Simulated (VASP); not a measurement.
Method: PBE GGA, VASP's PBE PAW potentials (set 64) (plane waves; VASP 6.6.1).

VASP input:

### INCAR
```
ALGO = Fast
EDIFF = 1E-6
ENCUT = 400
GGA = PE
ISMEAR = 0
ISPIN = 2
ISYM = 0
LASPH = .TRUE.
LCHARG = .FALSE.
LHYPERFINE = .TRUE.
LMAXMIX = 4
LORBIT = 11
LREAL = Auto
LWAVE = .TRUE.
MAGMOM = 64*0.0156
NELECT = 259.0
NELM = 100
NELMIN = 4
NUPDOWN = 1
PREC = Normal
SIGMA = 0.05
SYSTEM = Ga32As31N
```

File KPOINTS:
```
kpoints
0
G
1 1 1
0 0 0
```

File POSCAR:
```
Ga32As31N
1
   11.5222104216     0.0000000000     0.0000000000
    0.0000000000    11.5222104216     0.0000000000
    0.0000000000     0.0000000000    11.5222104216
Ga As N
32 31 1
Direct
  0.5010431064   0.0029218728   0.0028078737
  0.7496120975   0.2501509364   0.0019846322
  0.7496312469   0.0019464326   0.2500888709
  0.9999322650   0.0000207583   0.0000216928
  0.2528353648   0.2510815666   0.0029154110
  0.5000715120   0.4997479287   0.0018706242
  0.7488863665   0.7469901064   0.0027763888
  0.2527657814   0.0028622206   0.2510440506
  0.5198043022   0.2701541823   0.2702935402
  0.7295095515   0.4796406596   0.2699421758
  0.5000214341   0.0017341634   0.4996422824
  0.7292108111   0.2697120396   0.4797542267
  0.7489116373   0.0028086817   0.7470497667
  0.9968869806   0.4989096062   0.0027683201
  0.2499603119   0.7500205826   0.0000156774
  0.9978023777   0.2502896521   0.2502209937
  0.2516511282   0.4997087197   0.2499864357
  0.5002369580   0.7480449299   0.2501556503
  0.9969676518   0.0027961915   0.4989204500
  0.2516450469   0.2501270983   0.4996278321
  0.5194689978   0.4797582455   0.4798184045
  0.7495683181   0.7477186005   0.4995961429
  0.2499702273   0.0000534649   0.7499659841
  0.5001917349   0.2503348807   0.7481006482
  0.7495218224   0.4995306421   0.7475831787
  0.9969431661   0.7470856884   0.2510871782
  0.9974808902   0.4995057583   0.4995801940
  0.2526377866   0.7469859416   0.4989301264
  0.9970278646   0.2510717096   0.7471173520
  0.2526126405   0.4990125175   0.7470391320
  0.5010328987   0.7470741470   0.7470215097
  0.9998614284   0.7499100287   0.7499328858
  0.6237399237   0.1314601819   0.1314651436
  0.8684038345   0.3760311282   0.1313571337
  0.8684103799   0.1313406262   0.3760287017
  0.1252399749   0.1256205940   0.1255777524
  0.3812470634   0.3739156215   0.1313104958
  0.6259431295   0.6185296383   0.1313271825
  0.8743220725   0.8745875416   0.1254713715
  0.3811861212   0.1312607125   0.3739034758
  0.8682800955   0.6183847221   0.3736766487
  0.6258041976   0.1311402735   0.6187124554
  0.8682277903   0.3735384450   0.6183597500
  0.8743447172   0.1255126774   0.8746368865
  0.1244500215   0.6244388220   0.1254333468
  0.3755412572   0.8753752683   0.1255174931
  0.1248571364   0.3750084624   0.3749263660
  0.3810048009   0.6187376280   0.3758461028
  0.6249546157   0.8749531430   0.3749354017
  0.1245114788   0.1254877930   0.6244404049
  0.3809950179   0.3759759302   0.6187231259
  0.6235695544   0.6184876507   0.6184514523
  0.8742900527   0.8751998820   0.6243361570
  0.3754988130   0.1256147072   0.8753478549
  0.6249564642   0.3750182388   0.8750269921
  0.8742305965   0.6242882612   0.8751525120
  0.1248266397   0.8749685843   0.3750107638
  0.1250225876   0.6243007122   0.6242806225
  0.3753826597   0.8745510882   0.6244129223
  0.1248640241   0.3749880103   0.8750077889
  0.3754350885   0.6244665763   0.8745975109
  0.6249696028   0.8750057453   0.8750249834
  0.1249387123   0.8749974956   0.8749690410
  0.6243788682   0.3749058847   0.3750925285
```

POTCAR, in this order: Ga As N (PBE.64 set). Program: vasp_gam. Read from the step before: WAVECAR.

Output of the run:

OUTCAR:
```
 ion  position               nearest neighbor table
   1  0.501  0.003  0.003-  54 2.50  46 2.50  62 2.53  33 2.53
   2  0.750  0.250  0.002-  34 2.49  33 2.49  55 2.50  44 2.51
   3  0.750  0.002  0.250-  33 2.49  35 2.49  49 2.50  39 2.51
   4  1.000  0.000  0.000-  63 2.50  36 2.50  44 2.50  39 2.50
   5  0.253  0.251  0.003-  54 2.50  36 2.50  37 2.53  60 2.53
   6  0.500  0.500  0.002-  37 2.49  38 2.49  55 2.50  61 2.51
   7  0.749  0.747  0.003-  56 2.50  39 2.50  62 2.53  38 2.53
   8  0.253  0.003  0.251-  36 2.50  46 2.50  40 2.53  57 2.53
   9  0.520  0.270  0.270-  64 2.09  40 2.56  37 2.56  33 2.56
  10  0.730  0.480  0.270-  64 2.10  38 2.56  34 2.56  41 2.56
  11  0.500  0.002  0.500-  40 2.49  42 2.49  49 2.50  59 2.51
  12  0.729  0.270  0.480-  64 2.09  42 2.56  35 2.56  43 2.56
  13  0.749  0.003  0.747-  53 2.50  44 2.50  62 2.53  42 2.53
  14  0.997  0.499  0.003-  56 2.50  45 2.50  60 2.53  34 2.53
  15  0.250  0.750  0.000-  63 2.49  46 2.50  61 2.50  45 2.50
  16  0.998  0.250  0.250-  34 2.49  35 2.49  47 2.50  36 2.51
  17  0.252  0.500  0.250-  37 2.49  48 2.49  47 2.50  45 2.50
  18  0.500  0.748  0.250-  38 2.49  48 2.49  49 2.50  46 2.51
  19  0.997  0.003  0.499-  53 2.50  50 2.50  57 2.53  35 2.53
  20  0.252  0.250  0.500-  40 2.49  51 2.49  47 2.50  50 2.51
  21  0.519  0.480  0.480-  64 2.09  51 2.56  48 2.56  52 2.56
  22  0.750  0.748  0.500-  41 2.49  52 2.49  49 2.50  53 2.51
  23  0.250  0.000  0.750-  63 2.50  50 2.50  59 2.50  54 2.50
  24  0.500  0.250  0.748-  42 2.49  51 2.49  55 2.50  54 2.51
...
```

### OSZICAR
```
       N       E                     dE             d eps       ncg     rms          rms(c)
DAV:   1    -0.254328708180E+03   -0.25433E+03   -0.24524E-05   792   0.957E-03    0.358E-03
RMM:   2    -0.254328707864E+03    0.31566E-06   -0.24300E-06   444   0.281E-03    0.167E-03
RMM:   3    -0.254328707763E+03    0.10071E-06   -0.77429E-07   458   0.135E-03    0.674E-04
RMM:   4    -0.254328707774E+03   -0.10283E-07   -0.17499E-07   280   0.654E-04
   1 F= -.25432871E+03 E0= -.25432801E+03  d E =-.140299E-02  mag=     1.0000
```

OUTCAR:
```
------------------------ aborting loop because EDIFF is reached ----------------------------------------
  FORCE on cell =-STRESS in cart. coord.  units (eV):
  Direction    XX          YY          ZZ          XY          YZ          ZX
  --------------------------------------------------------------------------------------
  Total       25.7956417     25.7747687     25.7767450     -0.0192481     -0.0365456      0.0019141
  in kB       27.0177707     26.9959088     26.9979787     -0.0201600     -0.0382771      0.0020048
  external PRESSURE =      27.0038861 kB  Pullay stress =       0.0000000 kB
  volume of cell :     1529.70
      direct lattice vectors                 reciprocal lattice vectors
    11.522210422  0.000000000  0.000000000     0.086788903  0.000000000  0.000000000
     0.000000000 11.522210422  0.000000000     0.000000000  0.086788903  0.000000000
     0.000000000  0.000000000 11.522210422     0.000000000  0.000000000  0.086788903
 POSITION                                       TOTAL-FORCE (eV/Angst)
 -----------------------------------------------------------------------------------
      5.77312      0.03367      0.03235        -0.001909      0.005111      0.008651
      8.63719      2.88229      0.02287        -0.004075     -0.002263     -0.005095
      8.63741      0.02243      2.88158        -0.002889     -0.002691      0.003877
     11.52143      0.00024      0.00025        -0.011273      0.006504      0.006642
      2.91322      2.89301      0.03359        -0.007512     -0.002052     -0.004571
      5.76193      5.75820      0.02155        -0.001390     -0.000298     -0.002648
      8.62883      8.60698      0.03199        -0.000537     -0.000947      0.006150
      2.91242      0.03298      2.89258         0.008943      0.009167     -0.004789
      5.98929      3.11277      3.11438         0.011002      0.003938      0.000129
      8.40556      5.52652      3.11033         0.001093     -0.006409      0.010737
      5.76135      0.01998      5.75698        -0.001033     -0.003978      0.003429
      8.40212      3.10768      5.52783         0.017509      0.005428     -0.000892
      8.62912      0.03236      8.60766        -0.000515     -0.000183      0.001990
     11.48634      5.74854      0.03190        -0.001899      0.001050     -0.000523
      2.88010      8.64189      0.00018         0.003594     -0.007591      0.006713
     11.49689      2.88389      2.88310        -0.000196     -0.004417      0.000537
      2.89958      5.75775      2.88040        -0.003391     -0.001908      0.003977
      5.76384      8.61913      2.88235        -0.009098      0.000572      0.004986
     11.48727      0.03222      5.74867        -0.004848      0.002055     -0.002040
      2.89951      2.88202      5.75682        -0.004201      0.002816      0.002256
      5.98543      5.52788      5.52857         0.009630      0.000321     -0.007631
      8.63668      8.61537      5.75645        -0.005524      0.005262      0.002587
      2.88021      0.00062      8.64127         0.004556      0.006133     -0.006704
      5.76331      2.88441      8.61977        -0.006903     -0.001840      0.002379
      8.63615      5.75570      8.61381        -0.003833      0.002500      0.006333
     11.48699      8.60808      2.89308        -0.001231      0.001885     -0.003480
     11.49318      5.75541      5.75627         0.004718      0.000394      0.002586
      2.91095      8.60693      5.74878         0.007558     -0.006283     -0.004846
     11.48796      2.89290      8.60844        -0.005240     -0.000444      0.001106
      2.91066      5.74973      8.60754         0.009770     -0.006012     -0.004686
      5.77301      8.60795      8.60734        -0.004011      0.008924      0.010171
     11.52061      8.64062      8.64088        -0.012017     -0.007666     -0.007158
      7.18686      1.51471      1.51477        -0.007734     -0.007740     -0.008788
     10.00593      4.33271      1.51352         0.004908      0.003958     -0.004998
     10.00601      1.51333      4.33268         0.002420     -0.003061      0.002475
      1.44304      1.44743      1.44693        -0.007078     -0.002204      0.002082
      4.39281      4.30833      1.51299        -0.002007     -0.005784      0.002184
      7.21225      7.12683      1.51318         0.002124      0.003736     -0.005141
     10.07412     10.07718      1.44571         0.000705      0.006180      0.004831
      4.39211      1.51241      4.30819        -0.005000     -0.000459     -0.004409
     10.00451      7.12516      4.30558         0.007769      0.006872      0.001053
      7.21065      1.51103      7.12894         0.003132      0.002793     -0.004791
     10.00390      4.30399      7.12487         0.007323     -0.003907      0.006880
     10.07438      1.44618     10.07775        -0.001193      0.004858      0.004611
      1.43394      7.19492      1.44527         0.002833      0.002104      0.003562
      4.32707     10.08626      1.44624        -0.002507     -0.005159      0.003072
      1.43863      4.32093      4.31998        -0.006640     -0.001676      0.000072
      4.39002      7.12923      4.33058         0.006573     -0.006119      0.014494
      7.20086     10.08139      4.32008        -0.000285     -0.000858      0.000634
      1.43465      1.44590      7.19493         0.001760      0.003912     -0.003091
      4.38990      4.33207      7.12906         0.003442      0.006692     -0.003167
      7.18490      7.12634      7.12593        -0.003793      0.001212      0.000608
     10.07375     10.08424      7.19373        -0.003760     -0.006030     -0.001303
      4.32658      1.44736     10.08594         0.000074     -0.001522     -0.007109
      7.20088      4.32104     10.08225        -0.001527     -0.000642     -0.006301
     10.07307      7.19318     10.08369        -0.002133     -0.000567     -0.008327
      1.43828     10.08157      4.32095         0.004828      0.000293     -0.003399
      1.44054      7.19332      7.19309        -0.005901     -0.002330      0.000435
      4.32524     10.07676      7.19462         0.002595      0.004204     -0.001541
      1.43871      4.32069     10.08202         0.002624      0.001462     -0.000307
      4.32584      7.19524     10.07730         0.000907     -0.003649      0.001730
      7.20103     10.08200     10.08222        -0.003857     -0.005207     -0.008295
      1.43957     10.08191     10.08158        -0.002819     -0.000703     -0.001391
      7.19422      4.31974      4.32190         0.017374      0.002261     -0.006540
 -----------------------------------------------------------------------------------
    total drift:                                0.133400      0.000247      0.006821
  FREE ENERGIE OF THE ION-ELECTRON SYSTEM (eV)
  ---------------------------------------------------
  free  energy   TOTEN  =      -254.3287077735 eV

  energy  without entropy=     -254.3273047877  energy(sigma->0) =     -254.32800628

 total charge

# of ion       s       p       d       tot
------------------------------------------
    1        1.094   1.105   0.120   2.319
    2        1.087   1.143   0.126   2.356
    3        1.087   1.143   0.126   2.356
    4        1.089   1.130   0.123   2.343
    5        1.094   1.105   0.120   2.320
    6        1.087   1.143   0.126   2.356
    7        1.094   1.105   0.120   2.319
    8        1.094   1.105   0.120   2.319
    9        1.075   1.026   0.144   2.245
   10        1.076   1.023   0.143   2.242
   11        1.087   1.143   0.126   2.356
   12        1.075   1.024   0.143   2.243
   13        1.094   1.105   0.120   2.320
   14        1.094   1.105   0.120   2.319
   15        1.089   1.130   0.124   2.343
   16        1.087   1.143   0.126   2.356
   17        1.087   1.143   0.126   2.356
   18        1.087   1.143   0.126   2.356
   19        1.094   1.105   0.120   2.319
   20        1.087   1.143   0.126   2.356
...
```
(Selected blocks of OUTCAR.)

At this cut-off the stress carries a Pulay error, which pulls relaxed volumes low. The cell is charged, with a uniform compensating background.  The supercell is sampled at Γ alone, which is coarse: total energies, pressure and levels can be off, energies of defects by several tenths of an eV.

The cell is a supercell with a defect, built from GaAs (zinc blende): N_As, charge -3. Nitrogen has as many valence electrons as arsenic, so the three added electrons go into conduction-band states, and the unpaired one is spread over the cell. This is not a charge state bound to the defect.
